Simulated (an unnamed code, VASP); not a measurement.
# HC2F (H-CC-F chair, 1 layer) in two plane-wave programs, part 2 of 2

Aim: how closely do two programs agree when they are given the same cell, functional and k mesh? Of the first pair: The structure shown is the start of the unnamed-code relaxation below; VASP solves that cell, so the two are compared at the walk's first step.

VASP 6.6.1 and the unnamed code.

So far: Starting point; the unnamed code: relaxation, PBE.

### Step 3. VASP: single point, PBE, start cell, pair 1

Level of this step: PBE; plane waves and PAW (F, C, H) (VASP).

The same cell, functional, mesh and smearing now go to VASP, with its own data sets.

Lines of VASP's logs that name or quote its potential files are left out.

Contents of INCAR:

```
SYSTEM = HC2F
PREC = Accurate
ENCUT = 520
EDIFF = 1E-06
NELM = 120
ISMEAR = -1
SIGMA = 0.05
LREAL = .FALSE.
ALGO = Normal
GGA = PE
NBANDS = 14
LORBIT = 11
LWAVE = .FALSE.
LCHARG = .FALSE.
ISIF = 2
LDIPOL = .TRUE.
IDIPOL = 3
DIPOL = 0.5 0.5 0.503
LVHAR = .TRUE.
LASPH = .TRUE.
GGA_COMPAT = .FALSE.
EFERMI = MIDGAP
NELMDL = -8
```

Contents of POSCAR:

```
HC2F
1.0
    2.5080000000      0.0000000000      0.0000000000
   -1.2540000000      2.1719920000      0.0000000000
    0.0000000000      0.0000000000     24.9066670000
F C H
1 2 1
Direct
    0.6666665899      0.3333331799      0.4416488164
    0.6666665899      0.3333331799      0.4950481732
    0.3333331799      0.6666663597      0.5153907988
    0.3333331799      0.6666663597      0.5583511836
```

Contents of KPOINTS:

```
Automatic mesh
0
Gamma
12 12 1
0 0 0
```

The projector-augmented-wave data sets are F, C and H (PBE family, release 64).

Started as:

```console
mpirun -np 1 vasp_std
```

Numbers of over 12 decimals in the logs are rounded to 6 here.

The log of the run:

```text
[banner, memory and clock lines left out]
running    1 mpi-ranks, on    1 nodes
 distrk:  each k-point on    1 cores,    1 groups
 distr:  one band on    1 cores,    1 groups

 POSCAR found type information on POSCAR F C H
 POSCAR found :  3 types and       4 ions
 LDA part: xc-table for (Slater+PW92), standard interpolation
 POSCAR, INCAR and KPOINTS ok, starting setup
 FFT: planning ... GRIDC
 FFT: planning ... GRID_SOFT
 FFT: planning ... GRID
 WAVECAR not read
 entering main loop
       N       E                     dE             d eps       ncg     rms          rms(c)
DAV:   1     0.141539537665E+03    0.14154E+03   -0.65988E+03   548   0.879E+02
DAV:   2    -0.129982301778E+02   -0.15454E+03   -0.13873E+03   900   0.209E+02
DAV:   3    -0.267458901293E+02   -0.13748E+02   -0.13599E+02   706   0.798E+01
DAV:   4    -0.269879046612E+02   -0.24201E+00   -0.24113E+00   712   0.120E+01
DAV:   5    -0.269930491497E+02   -0.51445E-02   -0.51326E-02   698   0.160E+00
DAV:   6    -0.269931767468E+02   -0.12760E-03   -0.12757E-03   698   0.240E-01
DAV:   7    -0.269931813994E+02   -0.46526E-05   -0.46519E-05   710   0.390E-02
DAV:   8    -0.269931816153E+02   -0.21587E-06   -0.21584E-06   602   0.753E-03    0.822E+00
DAV:   9    -0.256495562715E+02    0.13436E+01   -0.16332E+00   712   0.104E+01    0.441E+00
DAV:  10    -0.253451101150E+02    0.30445E+00   -0.73961E-01   730   0.627E+00    0.179E+00
DAV:  11    -0.253059206968E+02    0.39189E-01   -0.11604E-01   730   0.256E+00    0.501E-01
DAV:  12    -0.253008642315E+02    0.50565E-02   -0.94038E-03   728   0.801E-01    0.265E-01
DAV:  13    -0.252976288009E+02    0.32354E-02   -0.40726E-03   746   0.478E-01    0.754E-02
DAV:  14    -0.252963556506E+02    0.12732E-02   -0.56345E-04   760   0.264E-01    0.462E-02
[...]
DAV:  18    -0.252967361698E+02   -0.90940E-04   -0.11109E-05   622   0.420E-02    0.659E-03
DAV:  19    -0.252969589719E+02   -0.22280E-03   -0.13387E-05   586   0.256E-02    0.422E-03
DAV:  20    -0.252970684615E+02   -0.10949E-03   -0.11848E-05   580   0.184E-02    0.296E-03
DAV:  21    -0.252971105542E+02   -0.42093E-04   -0.18563E-06   538   0.911E-03    0.109E-03
DAV:  22    -0.252971240604E+02   -0.13506E-04   -0.32584E-07   496   0.402E-03    0.634E-04
DAV:  23    -0.252971348833E+02   -0.10823E-04   -0.29533E-07   450   0.295E-03    0.523E-04
DAV:  24    -0.252971378976E+02   -0.30144E-05   -0.58928E-08   488   0.176E-03    0.189E-04
DAV:  25    -0.252971388500E+02   -0.95237E-06   -0.24955E-08   488   0.102E-03
   1 F= -.25297139E+02 E0= -.25297139E+02  d E =-.110585E-10
```

Hardware: 1 MPI rank of Intel Xeon Platinum 8175M at 2.50GHz (Skylake/Cascade Lake), shared host.

Parts of OUTCAR (step 3):

```text
ion  position               nearest neighbor table
   1  0.667  0.333  0.442-   2 1.33
   2  0.667  0.333  0.495-   1 1.33   3 1.53   3 1.53   3 1.53
   3  0.333  0.667  0.515-   4 1.07   2 1.53   2 1.53   2 1.53
   4  0.333  0.667  0.558-   3 1.07

  LATTYP: Found a hexagonal cell.
 ALAT       =     2.5080000000
 C/A-ratio  =     9.9308879585

 Subroutine GETGRP returns: Found  6 space group operations
 (whereof  6 operations were pure point group operations)

The static configuration has the point symmetry C_3v.

 Found     19 irreducible k-points:

   k-points           NKPTS =     19   k-points in BZ     NKDIM =     19   number of bands    NBANDS=     14

   dimension x,y,z NGX =    20 NGY =   20 NGZ =  192
   dimension x,y,z NGXF=    40 NGYF=   40 NGZF=  384

   ENCUT  =  520.0 eV  38.22 Ry    6.18 a.u.   4.66  4.66 46.31*2*pi/ulx,y,z

   NELECT =      16.0000    total number of electrons

 k-points in reciprocal lattice and weights: Automatic mesh
   0.00000000  0.00000000  0.00000000       0.007
   0.08333333 -0.00000000  0.00000000       0.042
   0.16666667  0.00000000  0.00000000       0.042
   0.25000000  0.00000000  0.00000000       0.042
   0.33333333  0.00000000  0.00000000       0.042
   0.41666667  0.00000000  0.00000000       0.042
   0.50000000  0.00000000  0.00000000       0.021
   0.08333333  0.08333333  0.00000000       0.042
   0.16666667  0.08333333  0.00000000       0.083
[...]
0.33333333  0.25000000  0.00000000       0.083
   0.33333333  0.33333333  0.00000000       0.014

 dipolmoment           0.000000      0.000000     -0.142280 electrons x Angstroem

 average (electrostatic) potential at core
       1 -83.3625       2 -59.4901       3 -57.9355       4 -42.0082

 E-fermi :  -2.5731

 k-point     1 :       0.0000    0.0000    0.0000
  band No.  band energies     occupation
    ...
      4      -9.2619      2.00000
      5      -7.2944      2.00000
      6      -7.2944      2.00000
      7      -3.6858      2.00000
      8      -3.6858      2.00000
      9      -1.4604      0.00000
     10      -0.2547      0.00000
     11       0.7116      0.00000
     12       2.0171      0.00000
     13       3.2611      0.00000
    ...

 k-point     2 :       0.0833   -0.0000    0.0000
  band No.  band energies     occupation
    ...
      4      -9.3153      2.00000
      5      -7.6224      2.00000
      6      -7.4238      2.00000
      7      -4.2783      2.00000
      8      -3.9182      2.00000
      9      -1.2446      0.00000
     10      -0.0324      0.00000
     11       0.9421      0.00000
     12       2.2670      0.00000
     13       3.4593      0.00000
    ...

 k-point     3 :       0.1667    0.0000    0.0000
  band No.  band energies     occupation
    ...
      4      -9.6725      2.00000
      5      -8.3715      2.00000
      6      -7.7797      2.00000
      7      -5.4880      2.00000
      8      -4.4198      2.00000
      9      -0.6348      0.00000
     10       0.6266      0.00000
     11       1.5978      0.00000
     12       2.8900      0.00000
     13       3.6807      0.00000
    ...

  Total        2.5476537      2.5476544      3.7874921      0.0000000      0.0000000      0.0000000
  in kB       30.0849721     30.0849801     44.7260917      0.0000000      0.0000000      0.0000000
  external PRESSURE =      34.9653480 kB  Pullay stress =       0.0000000 kB

  energy-cutoff  :      520.00
  volume of cell :      135.68
      direct lattice vectors                 reciprocal lattice vectors
     2.508000000  0.000000000  0.000000000     0.398724083  0.230203426  0.000000000
    -1.254000000  2.171992000  0.000000000     0.000000000  0.460406852  0.000000000
     0.000000000  0.000000000 24.906667000     0.000000000  0.000000000  0.040149892

 POSITION                                       TOTAL-FORCE (eV/Angst)
 -----------------------------------------------------------------------------------
      1.25400      0.72400     11.00000         0.000000     -0.000000     -2.121624
      1.25400      0.72400     12.33000        -0.000000      0.000000      2.396900
      0.00000      1.44799     12.83667        -0.000000     -0.000000     -1.368178
      0.00000      1.44799     13.90667        -0.000000     -0.000000      1.092902
 -----------------------------------------------------------------------------------
    total drift:                                0.000000      0.000935     -0.000318

  FREE ENERGIE OF THE ION-ELECTRON SYSTEM (eV)
  ---------------------------------------------------
  free  energy   TOTEN  =       -25.2971388500 eV

  energy  without entropy=      -25.2971388500  energy(sigma->0) =      -25.29713885

 vacuum level on the upper side and lower side of the slab        -0.559         4.170

 total charge
# of ion       s       p       d       tot
------------------------------------------
    1        1.755   4.407   0.000   6.162
    2        0.827   1.704   0.000   2.531
    3        0.851   1.806   0.000   2.656
    4        0.675   0.050   0.000   0.725
--------------------------------------------------
tot          4.108   7.966   0.000  12.074

[... 3 further parts left out ...]
```

### Step 4. Differences

Known differences besides the potentials themselves: the cutoff is 420 eV in the unnamed code and 520 eV in VASP. Total energies have different zeros and are not compared.

Forces (eV/Å; atoms numbered as in POSCAR):

```tsv
atom	unnamed code x, y, z	VASP x, y, z
F1	0.000, 0.000, -1.666	0.000, 0.000, -2.122
C2	0.000, 0.000, 1.992	0.000, 0.000, 2.397
C3	0.000, 0.000, -1.390	0.000, 0.000, -1.368
H4	0.000, 0.000, 1.064	0.000, 0.000, 1.093
```

The forces differ by 176 meV/Å r.m.s., which is 16.7 % of the r.m.s. force of 1.053 eV/Å (both taken over all components). Where the cell holds vacuum, a pressure given here is an average over it and none of the material.

### Step 5. The unnamed code: relaxation, PBE

This run makes the geometry at which the two programs are then compared.

The structure compared here is the end of the unnamed-code relaxation.

This is the run of step 2 again, met here at its other cell.

### Step 6. VASP: single point, PBE, cell relaxed in part, pair 2

The same cell, functional, mesh and smearing now go to VASP, with its own data sets.

Changes to INCAR since step 3:

```diff
@@ -2,3 +2,3 @@
 PREC = Accurate
-ENCUT = 520
+ENCUT = 600
 EDIFF = 1E-06
```

Contents of POSCAR:

```
HC2F
1.0
    2.5732280175      0.0000000000      0.0000000000
   -1.2866140088      2.2284808329      0.0000000000
    0.0000000000      0.0000000000     24.9066666667
F C H
1 2 1
Direct
    0.6666666667      0.3333333333      0.4405887677
    0.6666666667      0.3333333333      0.4957597462
    0.3333333333      0.6666666667      0.5148603907
    0.3333333333      0.6666666667      0.5592300676
```

KPOINTS is that of step 3.

Started as:

```console
mpirun -np 1 vasp_std
```

The log of the run:

```text
[... set-up lines as in an earlier step ...]
 entering main loop
       N       E                     dE             d eps       ncg     rms          rms(c)
DAV:   1     0.154673277218E+03    0.15467E+03   -0.65821E+03   532   0.969E+02
DAV:   2    -0.120900999964E+02   -0.16676E+03   -0.14686E+03   890   0.216E+02
DAV:   3    -0.266740384133E+02   -0.14584E+02   -0.14494E+02   724   0.850E+01
DAV:   4    -0.269227102383E+02   -0.24867E+00   -0.24789E+00   726   0.126E+01
[...]
DAV:  24    -0.254507462603E+02   -0.45227E-05   -0.11273E-07   440   0.162E-03    0.253E-04
DAV:  25    -0.254507479871E+02   -0.17268E-05   -0.26265E-08   428   0.826E-04    0.148E-04
DAV:  26    -0.254507484662E+02   -0.47913E-06   -0.64805E-09   434   0.613E-04
   1 F= -.25450748E+02 E0= -.25450748E+02  d E =-.265028E-12
```

Hardware: 1 MPI rank of Intel Xeon Platinum 8175M at 2.50GHz (Skylake/Cascade Lake), shared host.

From OUTCAR (step 6):

```text
  Total       -0.0646977     -0.0646977      0.4451621      0.0000000      0.0000000      0.0000000
  in kB       -0.7257656     -0.7257656      4.9937403      0.0000000      0.0000000      0.0000000
  external PRESSURE =       1.1807364 kB  Pullay stress =       0.0000000 kB

 POSITION                                       TOTAL-FORCE (eV/Angst)
 -----------------------------------------------------------------------------------
      1.28661      0.74283     10.97360         0.000000     -0.000000     -0.376440
      1.28661      0.74283     12.34772        -0.000000     -0.000000      0.341429
     -0.00000      1.48565     12.82346        -0.000000      0.000000      0.008921
     -0.00000      1.48565     13.92856        -0.000000      0.000000      0.026089
 -----------------------------------------------------------------------------------
    total drift:                               -0.000000      0.000000     -0.000342

  FREE ENERGIE OF THE ION-ELECTRON SYSTEM (eV)
  ---------------------------------------------------
  free  energy   TOTEN  =       -25.4507484662 eV

  energy  without entropy=      -25.4507484662  energy(sigma->0) =      -25.45074847

[... 1 part as in an earlier step ...]

[... 2 further parts left out ...]
[key lines of the parts left out:]
E-fermi :  -2.9860
```

### Step 7. Side by side

What differs besides the data sets and the points named for the pairs above, as far as they apply: the cutoff is 420 eV in the unnamed code and 600 eV in VASP; the unnamed code's pressure holds a Pulay correction, VASP's none. Total energies have different zeros and are not compared.

Both answers:

```tsv
quantity	unnamed code	VASP	difference
pressure (GPa)	0.00	0.12	-0.11
gap on the k mesh (eV)	2.634	2.617	+0.017
```

Forces (eV/Å; atoms numbered as in POSCAR):

```tsv
atom	unnamed code x, y, z	VASP x, y, z
F1	0.000, 0.000, 0.000	0.000, 0.000, -0.376
C2	0.000, 0.000, 0.000	0.000, 0.000, 0.341
C3	0.000, 0.000, 0.000	0.000, 0.000, 0.009
H4	0.000, 0.000, 0.000	0.000, 0.000, 0.026
```

The forces differ by 147 meV/Å r.m.s., where the r.m.s. force is 0.000 eV/Å in the unnamed code and 0.147 eV/Å in VASP: the atoms lie near their places of rest in the unnamed code, so a percentage would say little (all taken over all components). A gap on the mesh is an upper bound, since the band edges may lie between its points. Where the cell holds vacuum, a pressure given here is an average over it and none of the material.

### Step 8. Outcome

* r.m.s. force difference (single point, PBE, start cell, pair 1): 17 % of the r.m.s. force
* r.m.s. force difference (single point, PBE, cell relaxed in part, pair 2): 147 meV/Å

The r.m.s. force difference is 147 meV/Å (single point, PBE, cell relaxed in part, pair 2), beyond the 12 meV/Å picked in this series as the mark of a large difference. What causes the difference of the single point, PBE, start cell, pair 1 pair stays open here. What causes the difference of the single point, PBE, cell relaxed in part, pair 2 pair stays open here. Such differences can come from data sets, numerical settings and the points named under the comparisons, not from the functional's error against experiment.

[Lines on the potential files, build, host, timing and source positions are cut from VASP's logs without a mark.]

[Logs are printed without paths, hosts, clocks, repeated set-up lines and the standing remarks that a program may print on its own settings, such as how far it seeks lower states.]

[Hosts, paths, dates, database ids (printed as entryN), source tags and the programs' standing remarks are cut or masked in the printed files.]

[VASP runs that did not converge can be left out without a line of their own.]
